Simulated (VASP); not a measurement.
A 71-atom supercell of AlN (wurtzite) holds Zr on the Al site with a neighbouring N vacancy in charge state -1. It is relaxed twice, with the total moment held at 1 and at 3 μB. These are PBE GGA, VASP's PBE PAW potentials (set 64) (plane waves; VASP 6.6.1) values and carry that method's errors. Numerical set-up: PREC = Normal, LREAL = Auto, ISYM = 0, NELECT = 293.0, EDIFF = 1E-5, 400 eV cut-off, 1×1×1 Γ-centred mesh, Gaussian smearing of 0.050 eV, potentials Al N Zr_sv.

The cell is charged, with a uniform compensating background. The supercell is sampled at Γ alone, which is coarse: total energies, pressure and levels can be off, energies of defects by several tenths of an eV.

Question: Which spin state lies lower, and by how much?

Answer: The state with 1 μB lies lower, by 0.92 eV.

The cell is a supercell with a defect, built from AlN (wurtzite).
